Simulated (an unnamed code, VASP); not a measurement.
# ReF2 (2H ReF2 monolayer): VASP beside the unnamed code

One calculation is typed for both programs; each brings its own data sets. How far apart do they land? Of the first pair: The structure shown is the start of the unnamed-code relaxation below; VASP solves that cell, so the two are compared at the walk's first step.

Method: plane waves, with VASP 6.6.1 beside it; PBE, in the unnamed code.

### Step 1. Starting point

The cell holds 3 atoms: 1 Re and 2 F. Its edges and angles: a = 2.650 Å, b = 2.650 Å, c = 15.690 Å, α = 90.0°, β = 90.0°, γ = 120.0°. As first built, before any earlier steps moved the atoms or strained the cell (in the runner's words): own sheet built from covalent radii; start for a relaxation. Vacuum lies along c.

Coordinates:

```cif
data_structure
_symmetry_space_group_name_H-M 'P 1'
_symmetry_Int_Tables_number 1
_cell_length_a 2.6499
_cell_length_b 2.6499
_cell_length_c 15.6900
_cell_angle_alpha 90.000
_cell_angle_beta 90.000
_cell_angle_gamma 120.000
_cell_volume 95.42
loop_
_atom_site_label
_atom_site_type_symbol
_atom_site_fract_x
_atom_site_fract_y
_atom_site_fract_z
_atom_site_occupancy
Re1 Re 0.00000 0.00000 0.50000 1
F2 F 0.33333 0.66667 0.58585 1
F3 F 0.33333 0.66667 0.41415 1
```

### Step 2. The unnamed code: relaxation, PBE

The unnamed code runs on its default PAW (the set named soft_2) files.

The two programs are compared at the cell with which this relaxation starts, whose forces are those of its first step.

Input file input.yaml:

```yaml
crystal:
  lattice:
    - [2.64992, 0.0, 0.0]
    - [-1.32496, 2.294898, 0.0]
    - [0.0, 0.0, 15.69]
  atoms:
    - { symbol: Re, position: [0.0, 0.0, 0.5], spin: 2.0 }
    - { symbol: F, position: [0.33333333, 0.66666667, 0.58585023] }
    - { symbol: F, position: [0.33333333, 0.66666667, 0.41414977] }
magnetization:
  spin_polarized: true
kpoints:
  mp_grid: { grid: [7, 7, 1] }
scf:
  occupations: { method: fermi_dirac, width: 0.05 }
  max_iter: 100
hamiltonian:
  xc: pbe
relax:
  adjacent_minimum: "off"
  f_tol: 0.05
  max_steps: 40
  cell: { fix: [c, alpha, beta] }
```

Run with:

```console
> dft run input.yaml --threads 4 --pin off --max-ram 10240MiB --backend cpu --events-out ev --progress --plain --runs-dir out
```

Numbers of over 12 decimals in the logs are rounded to 6 here.

Output:

```text
Engine: dft, aarch64-unknown-linux-gnu
Pseudopotentials: kind: paw
Pseudopotential: Re, paw, valence charge 15, recommended cutoff 420 eV (normal), Re.paw
Pseudopotential: F, paw, valence charge 7, recommended cutoff 420 eV (normal), F.paw
Functional definition: PBE
  parameter kappa = 0.804
  parameter beta = 0.066725
  exchange = pbe_x(kappa = kappa, mu = beta*pi^2/3)
  correlation = pbe_c(beta = beta)
Crystal: 3 atoms, lattice volume = 95.416 Å³
Basis set: ecut = 420 eV, 1895 PW (Γ), exchange–correlation on 36×36×216 points (8 copies of the dense FFT grid, shifted against one another)
Bands: 20, of which v1, the nominal top of the filled ones, is band 15 counted from 1 (14 counted from 0)
Symmetry: 12 space group operations
Space group: P-6m2 (ITA 187), of the structure as read, at distance tolerance 4.6e-5 Å
Magnetic group: BNS 187.209 (UNI 1439), of the structure as read, at distance tolerance 4.6e-5 Å
k-points: 8 of 49 (time reversal used)
Non-local potential: Re, projectors of the file, l = 0: 3, l = 1: 2, l = 2: 2, l = 3: 1
Non-local potential: F, projectors of the file, l = 0: 2, l = 1: 2, l = 2: 1
PAW form: soft (Blöchl's): semilocal exchange-correlation on the pseudo side does not see the compensation charge
PAW one-centre angular grid: Re, 590 points (default); XC on 64 Gauss nodes
PAW one-centre angular grid: F, 110 points (default); XC on 64 Gauss nodes
Initial density: superposition of atomic densities (neutral atoms: chi_scale 0, normalization atom)
Starting moments: Σ|m| = 2 μB on 1 of 3 sites
Initial wavefunctions: pseudopotential atomic-orbital guess
Functional: x = pbe(κ = 0.804, μ = 0.219515), c = pbe(β = 0.066725)
SCF iter   1: F=—  HF=-12478.655970 eV  |F-HF|=—  |Δ(HF+E_count)|=         —  Δρ=3.68e-2 (↑3.68e-2 ↓3.25e-2)  dr2=2.76e0  dr2_m=1.52e-1  M=1.435 μB ∫|m|=1.435 μB  β_m=0.30  ethr=3.10e-3  ⟨swp⟩=8.8  Hψ=2056  notcnv=0
Mixer restart at iter 1: flushing history
preconditioner: auto → none  [insulator: Δε(μ)=0.181 eV  Ē_g=16.536 eV  σ=0.050 eV  W_gap=0.72  n_scr=10 (ndim 8)  ℏωp=17.4 eV  f_vac=0.665  D(μ)=0.91/eV (n_scr^D=6)  ε∞_Penn≈2.1]
SCF iter   2: F=—  HF=-12478.123187 eV  |F-HF|=—  |Δ(HF+E_count)|=   5.33e-1  Δρ=1.80e-2 (↑1.21e-2 ↓1.80e-2)  dr2=3.51e-1  dr2_m=9.12e-2  M=1.410 μB ∫|m|=1.411 μB  β_m=0.36  ethr=3.10e-3  ⟨swp⟩=2.8  Hψ=726  notcnv=0  defer=6
SCF iter   3: F=—  HF=-12478.375664 eV  |F-HF|=—  |Δ(HF+E_count)|=   2.52e-1  Δρ=1.08e-2 (↑7.52e-3 ↓1.08e-2)  dr2=5.73e-2  dr2_m=4.35e-2  M=1.353 μB ∫|m|=1.354 μB  β_m=0.47  ethr=1.21e-3  ⟨swp⟩=3.4  Hψ=661  notcnv=0  defer=6
SCF iter   4: F=—  HF=-12478.608138 eV  |F-HF|=—  |Δ(HF+E_count)|=         —  Δρ=6.77e-3 (↑4.83e-3 ↓6.77e-3)  dr2=8.04e-3  dr2_m=2.46e-2  M=1.168 μB ∫|m|=1.169 μB  β_m=0.47  ethr=1.98e-4  ⟨swp⟩=3.4  Hψ=749  notcnv=0  defer=6
SCF iter   5: F=—  HF=-12478.619421 eV  |F-HF|=—  |Δ(HF+E_count)|=   1.13e-2  Δρ=3.05e-3 (↑2.24e-3 ↓3.05e-3)  dr2=1.49e-3  dr2_m=5.45e-3  M=1.173 μB ∫|m|=1.175 μB  β_m=0.66  ethr=2.77e-5  ⟨swp⟩=2.8  Hψ=617  notcnv=0  defer=6
SCF iter   6: F=—  HF=-12478.621262 eV  |F-HF|=—  |Δ(HF+E_count)|=   1.84e-3  Δρ=3.87e-4 (↑3.87e-4 ↓3.60e-4)  dr2=1.00e-4  dr2_m=9.70e-5  M=1.175 μB ∫|m|=1.176 μB  β_m=0.74  ethr=5.15e-6  ⟨swp⟩=2.3  Hψ=595  notcnv=0  defer=6
SCF iter   7: F=—  HF=-12478.621330 eV  |F-HF|=—  |Δ(HF+E_count)|=   6.84e-5  Δρ=1.30e-4 (↑1.30e-4 ↓9.12e-5)  dr2=1.42e-5  dr2_m=8.80e-6  M=1.175 μB ∫|m|=1.176 μB  β_m=0.74  ethr=3.45e-7  ⟨swp⟩=3.6  Hψ=710  notcnv=0  defer=6
SCF iter   8: F=—  HF=-12478.621299 eV  |F-HF|=—  |Δ(HF+E_count)|=   3.06e-5  Δρ=2.20e-5 (↑2.03e-5 ↓2.20e-5)  dr2=5.13e-7  dr2_m=2.60e-7  M=1.174 μB ∫|m|=1.176 μB  β_m=0.78  ethr=4.88e-8  ⟨swp⟩=2.7  Hψ=660  notcnv=0  defer=6
SCF iter   9: F=—  HF=-12478.621300 eV  |F-HF|=—  |Δ(HF+E_count)|=   4.81e-7  Δρ=4.79e-6 (↑4.79e-6 ↓4.44e-6)  dr2=5.44e-9  dr2_m=1.56e-8  M=1.174 μB ∫|m|=1.176 μB  β_m=0.83  ethr=1.77e-9  ⟨swp⟩=2.3  Hψ=554  notcnv=0  defer=6
[...]
SCF 1 converged in 11 iterations: F = -12478.621300 eV  dr2 = 8.47e-10
  greatest PAW one-centre occupation: 1.001 electrons in one spin orbital (limit 2), on the Re atom at site 0 (counted from 0), in its partial waves of l = 1
[...]
preconditioner: auto → LDOS  [metal: Δε(μ)=0.110 eV  Ē_g=13.461 eV  σ=0.050 eV  W_gap=0.49  n_scr=10 (ndim 8)  ℏωp=17.4 eV  f_vac=0.635  D(μ)=2.52/eV (n_scr^D=10)]
spin=Collinear: LDOS preconditioning applied to the charge; magnetization (m = ρ↑ − ρ↓) channel mixes plain (no charge-response kernel on spin).
[...]
preconditioner: auto → none  [insulator: Δε(μ)=0.113 eV  Ē_g=13.463 eV  σ=0.050 eV  W_gap=0.50  n_scr=10 (ndim 8)  ℏωp=17.4 eV  f_vac=0.634  D(μ)=2.51/eV (n_scr^D=10)  ε∞_Penn≈2.7]
[...]
SCF iter  10: F=-12481.170688 eV  HF=-12481.170688 eV  |F-HF|=3.31e-9  |Δ(HF+E_count)|=   3.38e-9  Δρ=9.27e-7 (↑8.02e-7 ↓9.27e-7)  dr2=3.76e-9  dr2_m=3.86e-11  M=0.000 μB ∫|m|=0.000 μB  ethr=1.61e-10  ⟨swp⟩=2.0  Hψ=1117  notcnv=0
the starting moments were not kept: the SCF closed with an absolute magnetisation of 1.1e-4 μB, where they sum to 2 μB in size (1 site). That is at most 0.1 of that sum. Measured as dr2_m measures the in/out step, that magnetisation stands 3.9e-9 eV from none, at or under the dr2_threshold of 3.0e-7 eV: it is no larger than a step whose dr2_m would equal this threshold.
SCF 5 converged in 10 iterations: F = -12481.170688 eV  dr2 = 3.76e-9
relax step   5: F+E_penalty+E_count = -12481.17068761 eV  Δ(F+E_penalty+E_count) = -2.198e-4 eV  max|allowed force component| = 2.357e-4 eV/Å  Δτ_max = 0.0029 Å  P = -0.020 GPa  Ω = 96.108 Å³  energy of the carried Pulay correction = -1.120e-3 eV  fix = [c, alpha, beta]  reactions: c -0.021 GPa  (10 SCF iters, dr2 threshold 3.00e-7 eV, accepted)
Initial wavefunctions: pseudopotential atomic-orbital guess (no wavefunctions were taken with the density)
iter 1 solved again at ethr=1.97e-7 eV; its pass at ethr=3.10e-3 eV (dr2=5.72e-5 eV) is discarded
SCF iter   1: F=—  HF=-12481.171911 eV  |F-HF|=—  |Δ(HF+E_count)|=         —  Δρ=2.87e-5 (↑2.86e-5 ↓2.87e-5)  dr2=4.37e-7  dr2_m=1.20e-10  M=0.000 μB ∫|m|=0.000 μB  β_m=0.65  ethr=1.97e-7  ⟨swp⟩=4.2  Hψ=3140  notcnv=0
preconditioner: auto → none  [insulator: Δε(μ)=0.121 eV  Ē_g=13.462 eV  σ=0.050 eV  W_gap=0.53  n_scr=10 (ndim 8)  ℏωp=17.4 eV  f_vac=0.634  D(μ)=2.50/eV (n_scr^D=10)  ε∞_Penn≈2.7]
SCF iter   2: F=—  HF=-12481.171951 eV  |F-HF|=—  |Δ(HF+E_count)|=   3.96e-5  Δρ=1.30e-5 (↑1.30e-5 ↓1.29e-5)  dr2=4.57e-7  dr2_m=7.59e-11  M=0.000 μB ∫|m|=0.000 μB  β_m=0.43  ethr=1.51e-9  ⟨swp⟩=3.0  Hψ=679  notcnv=0
SCF iter   3: F=—  HF=-12481.171953 eV  |F-HF|=—  |Δ(HF+E_count)|=   2.19e-6  Δρ=8.21e-6 (↑8.13e-6 ↓8.21e-6)  dr2=6.23e-8  dr2_m=7.54e-11  M=0.000 μB ∫|m|=0.000 μB  β_m=0.42  ethr=1.51e-9  ⟨swp⟩=2.0  Hψ=460  notcnv=0
SCF iter   4: F=—  HF=-12481.171959 eV  |F-HF|=—  |Δ(HF+E_count)|=   5.92e-6  Δρ=3.71e-6 (↑3.61e-6 ↓3.71e-6)  dr2=7.49e-9  dr2_m=7.17e-11  M=0.000 μB ∫|m|=0.000 μB  β_m=0.47  ethr=2.15e-10  ⟨swp⟩=2.2  Hψ=454  notcnv=0
SCF iter   5: F=—  HF=-12481.171961 eV  |F-HF|=—  |Δ(HF+E_count)|=   2.58e-6  Δρ=8.28e-7 (↑7.98e-7 ↓8.28e-7)  dr2=3.42e-10  dr2_m=5.81e-11  M=0.000 μB ∫|m|=0.000 μB  β_m=0.72  ethr=2.58e-11  ⟨swp⟩=2.7  Hψ=579  notcnv=0
SCF iter   6: F=—  HF=-12481.171962 eV  |F-HF|=—  |Δ(HF+E_count)|=   1.09e-6  Δρ=3.06e-7 (↑2.20e-7 ↓3.06e-7)  dr2=4.56e-11  dr2_m=4.06e-11  M=0.000 μB ∫|m|=0.000 μB  β_m=0.86  ethr=1.18e-12  ⟨swp⟩=3.2  Hψ=631  notcnv=0
SCF iter   7: F=—  HF=-12481.171962 eV  |F-HF|=—  |Δ(HF+E_count)|=   1.95e-8  Δρ=1.85e-7 (↑1.43e-7 ↓1.85e-7)  dr2=2.88e-12  dr2_m=2.30e-11  M=0.000 μB ∫|m|=0.000 μB  β_m=0.93  ethr=1.00e-12  ⟨swp⟩=2.8  Hψ=514  notcnv=0
SCF iter   8: F=-12481.171962 eV  HF=-12481.171962 eV  |F-HF|=1.09e-11  |Δ(HF+E_count)|=  6.37e-11  Δρ=1.10e-7 (↑1.10e-7 ↓6.39e-8)  dr2=1.61e-11  dr2_m=3.07e-12  M=0.000 μB ∫|m|=0.000 μB  ethr=1.00e-12  ⟨swp⟩=6.0  Hψ=1697  notcnv=0
the starting moments were not kept: the SCF closed with an absolute magnetisation of 2.7e-5 μB, where they sum to 2 μB in size (1 site). That is at most 0.1 of that sum.
SCF 6 converged in 8 iterations: F = -12481.171962 eV  dr2 = 1.61e-11
relax step   6: F+E_penalty+E_count = -12481.17196240 eV  Δ(F+E_penalty+E_count) = -1.275e-3 eV  max|allowed force component| = 5.039e-4 eV/Å  Δτ_max = 0.0000 Å  P = +0.023 GPa  Ω = 96.108 Å³  fix = [c, alpha, beta]  reactions: c +0.003 GPa  stress off target by 3.37e-2 GPa on what of the cell is left free  SCF on the basis re-selected at this cell (its energy is not comparable with the rows above)  (8 SCF iters)
basis re-selected at this cell: Δ(F+E_penalty+E_count) = -1.275e-3 eV, ΔP = +0.044 GPa vs the last step (what re-selecting the basis moved, of the pressure what is left beyond the Pulay correction that the steps carried, after the strain that the cell walked since its last selection, with what the two solves' SCF thresholds leave and, on support functions, any second-order correction that the steps lacked; it is no m [...]
SCF converged after 8 iterations
Magnetization: 0.0000 μB (14.5000 up, 14.5000 down)
Absolute magnetization: 0.0000 μB (∫|ρ↑−ρ↓|, with the PAW one-centre terms)
Spin contamination: 0.0000 ħ² per cell (⟨S²⟩ above its minimum at these occupations)
Per-site moments (μB) at R_I (Å): [(1.3503266004401983e-5, 0.950166), (4.1373041197830874e-6, 0.950166), (4.13730411967739e-6, 0.950166)]
Free energy (F): -12481.171962 eV
Harris-Foulkes:  -12481.171962 eV  (|F-HF|=1.09e-11)
Internal energy: -12481.152215 eV  (E = F + TS)
E sigma→0 (E₀):  -12481.162089 eV
Entropy (-TS):   -0.019747 eV (-6.582 meV/atom)
Fermi energy:    -0.107600 eV
--- Per-component energies (eV) ---
  E_band       = -597.342303
  E_kinetic    = 948.211517
  E_local      = -18736.120385  (includes V_loc(G=0)·N_el)
  E_nonlocal   = 197.829234
  E_hartree    = 8885.211641
  E_xc         = -559.923512
  E_vxc        = -504.020938  (∫ρ·V_xc dr)
  E_paw        = -9059.007798  (= ΣΔE_a)
  E_vpaw       = -273.668926  (= ΣTr[D̂ρ^β])
  E_aug_tail   = 0.004006  (compensation charges beyond the density's cutoff)
  E_ewald      = 5842.643083
  E_smearing   = -0.019747  (= −TS)
  E_closure    = -0.000000  (closes the sum)
  Σ components = -12481.171962   (vs F -12481.171962, Δ=0.00e0)
--- Forces (eV/Å), atoms counted from 1 ---
  atom   1  Re     0.00000000    -0.00000000    -0.00000000
  atom   2  F      0.00000000     0.00000000     0.00050390
  atom   3  F      0.00000000     0.00000000    -0.00050390
  max |Σ_I F_I| component: 1.11e-16 eV/Å
--- Stress (GPa, compression-positive) ---
        0.033665       0.000000      -0.000000
        0.000000       0.033665       0.000000
       -0.000000       0.000000       0.003081
  P = ⅓ Tr σ = 0.0235 GPa (0.235 kbar)
--- Relaxed structure (5 steps of the walk, 5 accepted, 1 SCFs on fresh bases) ---
  F+E_penalty+E_count = -12481.17196240 eV   max|allowed force component| = 5.039e-4 eV/Å   (the final SCF, on the basis selected at the relaxed cell)
  cell:  # Å, volume = 96.1081 Å³
    - [2.659519, 1.0657189984382875e-18, 0]
    - [-1.329760, 2.303211, 0]
    - [0, 0, 15.69]
  atoms:
    - { symbol: Re, position: [3.7007434429898756e-17, 3.289549685743081e-17, 0.5] }
    - { symbol: F, position: [0.333333, 0.666667, 0.609433] }
    - { symbol: F, position: [0.333333, 0.666667, 0.390567] }
```

Wall time 6.7 s (4 threads of Arm Neoverse V2, shared host); peak memory 0.36 GiB.

The column dr2 measures how far the density is from self-consistency, as an energy; F and HF (Harris–Foulkes) agree once it is small.

[end of part 1 of 2]

[Lines on the potential files, build, host, timing and source positions are cut from VASP's logs without a mark.]

[Logs are printed without paths, hosts, clocks, repeated set-up lines and the standing remarks that a program may print on its own settings, such as how far it seeks lower states.]

[Hosts, paths, dates, database ids (printed as entryN), source tags and the programs' standing remarks are cut or masked in the printed files.]

[VASP runs that did not converge can be left out without a line of their own.]
